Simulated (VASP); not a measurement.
```
CELL_PARAMETERS angstrom
      2.77440     0.00000     0.00000
      0.00000     2.77440     0.00000
      0.00000     0.00000     3.78420
ATOMIC_POSITIONS crystal
  Fe 0.00000 0.00000 0.00000
  Pt 0.50000 0.50000 0.50000
```
Starting moments (μB, in the order of the record's atoms Fe Pt): 3.0 0.0.

The base run (VASP): PBE GGA, plane waves, VASP's PBE PAW potentials (set 64). Numerical set-up: 400 eV cut-off, 12×12×9 Γ-centred mesh, first-order Methfessel-Paxton smearing of 0.10 eV, potentials Fe Pt.

One setting is varied; ΔE counts from the base run. The base run took about 40 core-seconds. Times come from single runs on busy shared machines, so they are rough: good to a factor of about 2.

Pressures at a finite cut-off, here 400 eV, hold a Pulay part, which wasn't tested here.

```json
[
 {"setting": "ISPIN = 1, the spin start removed", "cost over the base run": "…", "electronic steps": "…", "bands": "13", "ΔE (meV/atom)": "446.1", "pressure (GPa)": "…"},
 {"setting": "MAGMOM = 0 0", "cost over the base run": "within a factor of 2", "electronic steps": "16", "bands": "13", "ΔE (meV/atom)": "446.1", "pressure (GPa)": "-22.60"},
 {"setting": "base run", "cost over the base run": "reference", "electronic steps": "14", "bands": "15", "ΔE (meV/atom)": "0.0", "pressure (GPa)": "-7.59"},
 {"setting": "NUPDOWN = 3", "cost over the base run": "within a factor of 2", "electronic steps": "15", "bands": "15", "ΔE (meV/atom)": "25.5", "pressure (GPa)": "-9.79"},
 {"setting": "NUPDOWN = 2", "cost over the base run": "within a factor of 2", "electronic steps": "16", "bands": "15", "ΔE (meV/atom)": "218.9", "pressure (GPa)": "-14.95"},
 {"setting": "MAGMOM = 5.0 0.0", "cost over the base run": "within a factor of 2", "electronic steps": "15", "bands": "16", "ΔE (meV/atom)": "0.0", "pressure (GPa)": "-7.48"},
 {"setting": "NUPDOWN = 1", "cost over the base run": "within a factor of 2", "electronic steps": "20", "bands": "15", "ΔE (meV/atom)": "385.3", "pressure (GPa)": "-19.46"},
 {"setting": "MAGMOM = 0.6 0.0", "cost over the base run": "within a factor of 2", "electronic steps": "29", "bands": "13", "ΔE (meV/atom)": "446.1", "pressure (GPa)": "-22.60"},
 {"setting": "NUPDOWN = 0", "cost over the base run": "within a factor of 2", "electronic steps": "27", "bands": "15", "ΔE (meV/atom)": "446.1", "pressure (GPa)": "-22.60"}
]
```

Problem. Fill in the missing entries.

Solution. 
- ISPIN = 1, the spin start removed, cost over the base run: about 1/2
- ISPIN = 1, the spin start removed, electronic steps: 13
- ISPIN = 1, the spin start removed, pressure (GPa): -22.58

Left out are runs that failed, have no time on record or changed the cell.

The compound is FePt in the L1_0 structure. The cell was not relaxed at this level.
